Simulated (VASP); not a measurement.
Computed with vdW-DF-cx, VASP's PBE PAW potentials (set 64) (plane waves; VASP).

VASP ran on this input.

**INCAR**
```
# general
SYSTEM   = ZrB2
PREC     = Accurate
ENCUT    = 520
LREAL    = .False.
LASPH    = .True.

# electronic loop
EDIFF    = 1E-6
NELM     = 100
ALGO     = Normal
LMAXMIX  = 4

# smearing
ISMEAR   = 1
SIGMA    = 0.1

# functional
GGA      = CX
LUSE_VDW = .True.
AGGAC    = 0.0

# ions
IBRION   = 2
NSW      = 60
ISIF     = 3
EDIFFG   = -0.02

# output
LWAVE    = .False.
LCHARG   = .False.
```

File KPOINTS:
```
Automatic mesh
0
Gamma
10 10 8
0 0 0
```

### POSCAR
```
ZrB2
1
    1.5773694155    -2.7320844332    -0.0000000000
    1.5773694155     2.7320844332     0.0000000000
   -0.0000000000    -0.0000000000     3.5119726415
Zr B
1 2
Direct
  0.0000000000   0.0000000000   0.0000000000
  0.3333330000   0.6666670000   0.5000000000
  0.6666670000   0.3333330000   0.5000000000
```

POTCAR, in this order: Zr_sv B (PBE.64 set). Program: vasp_std.

What VASP printed:

**OUTCAR**
```
 ion  position               nearest neighbor table
   1  0.000  0.000  0.000-   2 2.53   3 2.53   2 2.53   3 2.53   3 2.53   3 2.53   2 2.53   2 2.53
                             3 2.53   3 2.53   2 2.53   2 2.53
   2  0.333  0.667  0.500-   3 1.82   3 1.82   3 1.82   1 2.53   1 2.53   1 2.53   1 2.53   1 2.53
                             1 2.53
   3  0.667  0.333  0.500-   2 1.82   2 1.82   2 1.82   1 2.53   1 2.53   1 2.53   1 2.53   1 2.53
                             1 2.53
  LATTYP: Found a hexagonal cell.
 ALAT       =     3.1547392322
 C/A-ratio  =     1.1132370643
 Subroutine PRICEL returns:
 Original cell was already a primitive cell.
 Subroutine GETGRP returns: Found 24 space group operations
The static configuration has the point symmetry D_6h.
The dynamic configuration has the point symmetry D_6h.
 Subroutine INISYM returns: Found 24 space group operations
 Subroutine IBZKPT returns following result:
 Found     70 irreducible k-points:

 Following reciprocal coordinates:
            Coordinates               Weight
  0.000000  0.000000  0.000000      1.000000
  0.100000  0.000000  0.000000      6.000000
  0.200000  0.000000  0.000000      6.000000
  0.300000  0.000000  0.000000      6.000000
...
```

### OSZICAR
```
       N       E                     dE             d eps       ncg     rms          rms(c)
DAV:   1     0.116568430167E+03    0.11657E+03   -0.10037E+04  1820   0.138E+03
DAV:   2    -0.182263135248E+02   -0.13479E+03   -0.13016E+03  2098   0.337E+02
DAV:   3    -0.240501085242E+02   -0.58238E+01   -0.57847E+01  2908   0.618E+01
DAV:   4    -0.242024394682E+02   -0.15233E+00   -0.15224E+00  2280   0.932E+00
DAV:   5    -0.242076492662E+02   -0.52098E-02   -0.52095E-02  2826   0.122E+00    0.227E+01
DAV:   6    -0.217492526949E+02    0.24584E+01   -0.70100E+00  2161   0.191E+01    0.938E+00
DAV:   7    -0.217122239179E+02    0.37029E-01   -0.86914E-01  2756   0.618E+00    0.319E+00
DAV:   8    -0.217141793088E+02   -0.19554E-02   -0.10508E-01  2193   0.307E+00    0.766E-01
DAV:   9    -0.217109337195E+02    0.32456E-02   -0.18193E-02  2267   0.114E+00    0.138E-01
DAV:  10    -0.217108977332E+02    0.35986E-04   -0.85593E-04  2347   0.275E-01    0.430E-02
DAV:  11    -0.217109087025E+02   -0.10969E-04   -0.28319E-05  2368   0.630E-02    0.145E-02
DAV:  12    -0.217109084889E+02    0.21368E-06   -0.22898E-06  1769   0.173E-02
   1 F= -.21710908E+02 E0= -.21710825E+02  d E =-.217109E+02
       N       E                     dE             d eps       ncg     rms          rms(c)
DAV:   1    -0.217656919345E+02   -0.54783E-01   -0.18612E+00  1962   0.154E+01    0.307E+00
DAV:   2    -0.217141311950E+02    0.51561E-01   -0.16657E-01  2014   0.481E+00    0.794E-01
DAV:   3    -0.217076224636E+02    0.65087E-02   -0.41277E-02  2747   0.170E+00    0.337E-01
DAV:   4    -0.217086080670E+02   -0.98560E-03   -0.22152E-03  2427   0.355E-01    0.147E-01
DAV:   5    -0.217092797217E+02   -0.67165E-03   -0.16424E-03  2750   0.265E-01    0.122E-01
DAV:   6    -0.217094478427E+02   -0.16812E-03   -0.15780E-04  2955   0.956E-02    0.360E-02
DAV:   7    -0.217094562214E+02   -0.83787E-05   -0.16113E-05  2439   0.391E-02    0.703E-03
DAV:   8    -0.217094562372E+02   -0.15750E-07   -0.53803E-07  1161   0.859E-03
   2 F= -.21709456E+02 E0= -.21709377E+02  d E =0.145225E-02
       N       E                     dE             d eps       ncg     rms          rms(c)
DAV:   1    -0.217315031018E+02   -0.22047E-01   -0.58971E-01  1932   0.861E+00    0.173E+00
DAV:   2    -0.217146850872E+02    0.16818E-01   -0.47682E-02  1979   0.259E+00    0.446E-01
DAV:   3    -0.217127707795E+02    0.19143E-02   -0.14427E-02  2777   0.101E+00    0.209E-01
DAV:   4    -0.217131178989E+02   -0.34712E-03   -0.72828E-04  2295   0.216E-01    0.796E-02
DAV:   5    -0.217133265808E+02   -0.20868E-03   -0.53296E-04  2798   0.153E-01    0.737E-02
DAV:   6    -0.217133945458E+02   -0.67965E-04   -0.58632E-05  2934   0.572E-02    0.231E-02
DAV:   7    -0.217133994449E+02   -0.48991E-05   -0.65247E-06  2293   0.255E-02    0.392E-03
DAV:   8    -0.217133997314E+02   -0.28643E-06   -0.17381E-07  1000   0.486E-03
   3 F= -.21713400E+02 E0= -.21713318E+02  d E =-.249124E-02
```

File OUTCAR:
```
------------------------ aborting loop because EDIFF is reached ----------------------------------------
  FORCE on cell =-STRESS in cart. coord.  units (eV):
  Direction    XX          YY          ZZ          XY          YZ          ZX
  --------------------------------------------------------------------------------------
  Total       -0.0295331     -0.0295331      0.0493684      0.0000000     -0.0000000      0.0000000
  in kB       -1.5471600     -1.5471605      2.5862812      0.0000000     -0.0000000      0.0000000
  external PRESSURE =      -0.1693465 kB  Pullay stress =       0.0000000 kB
  volume of cell :       30.58
      direct lattice vectors                 reciprocal lattice vectors
     1.582521331 -2.741007817 -0.000000000     0.315951507 -0.182414657 -0.000000000
     1.582521331  2.741007817 -0.000000000     0.315951507  0.182414657 -0.000000000
     0.000000000 -0.000000000  3.525286667     0.000000000  0.000000000  0.283664874
 POSITION                                       TOTAL-FORCE (eV/Angst)
 -----------------------------------------------------------------------------------
      0.00000     -0.00000      0.00000        -0.000000      0.000000      0.000000
      1.58252      0.91367      1.76264        -0.000000     -0.000000      0.000000
      1.58252     -0.91367      1.76264         0.000000      0.000000     -0.000000
 -----------------------------------------------------------------------------------
    total drift:                                0.000000     -0.000000      0.000000
  FREE ENERGIE OF THE ION-ELECTRON SYSTEM (eV)
  ---------------------------------------------------
  free  energy   TOTEN  =       -21.7133997314 eV

  energy  without entropy=      -21.7131547077  energy(sigma->0) =      -21.71331806

 reached required accuracy - stopping structural energy minimisation
```
(Selected blocks of OUTCAR.)

**CONTCAR**
```
ZrB2
   1.00000000000000
     1.5825213307552120   -2.7410078167174281   -0.0000000000000000
     1.5825213307552120    2.7410078167174281   -0.0000000000000000
     0.0000000000000000   -0.0000000000000000    3.5252866672835776
  Zr              B
     1     2
Direct
     0.0000000000000000    0.0000000000000000    0.0000000000000000
     0.3333330000000032    0.6666669999999968    0.5000000000000000
     0.6666669999999968    0.3333330000000032    0.5000000000000000
```

### OUTCAR
```
 val. band max:       10.4031291251   @ k =   0.2000   0.2000   0.1250

 cond. band min:      10.5960249728   @ k =   0.1000   0.0000   0.5000


 Fermi energy:        10.4157255070

 k-point     1 :       0.0000    0.0000    0.0000
  band No.  band energies     occupation
      1     -38.0160      2.00000
      2     -16.2391      2.00000
      3     -15.6796      2.00000
      4     -15.6796      2.00000
      5      -2.1855      2.00000
      6       7.9023      2.00000
      7       7.9023      2.00000
      8       7.9249      2.00000
      9       8.2249      2.00000
     10      13.9490      0.00000
     11      13.9490      0.00000
     12      14.7402      0.00000
     13      14.7403      0.00000

 k-point     2 :       0.1000    0.0000    0.0000
  band No.  band energies     occupation
      1     -38.0047      2.00000
      2     -16.2224      2.00000
      3     -15.7778      2.00000
      4     -15.7008      2.00000
      5      -1.9849      2.00000
      6       7.3343      2.00000
      7       7.9091      2.00000
      8       8.0040      2.00000
      9       8.1136      2.00000
     10      13.7204      0.00000
     11      13.8250      0.00000
     12      14.1297      0.00000
     13      14.2577      0.00000

 k-point     3 :       0.2000    0.0000    0.0000
  band No.  band energies     occupation
      1     -37.9751      2.00000
      2     -16.1783      2.00000
      3     -16.0272      2.00000
      4     -15.7560      2.00000
      5      -1.4157      2.00000
      6       6.0792      2.00000
      7       7.5253      2.00000
      8       7.8693      2.00000
      9       8.4620      2.00000
     10      12.7615      0.00000
     11      13.5229      0.00000
     12      13.8788      0.00000
     13      14.4937      0.00000

 k-point     4 :       0.3000    0.0000    0.0000
  band No.  band energies     occupation
      1     -37.9381      2.00000
      2     -16.3220      2.00000
      3     -16.1233      2.00000
...
```

The compound is ZrB2 in the AlB2 type structure. This run relaxes it. It is a metal: the "val. band max" and "cond. band min" in the log are only the levels of the k-mesh nearest the Fermi energy, not the edges of a gap. Symmetry was kept, so distortions that lower it aren't found. The start is the result of an earlier pass.
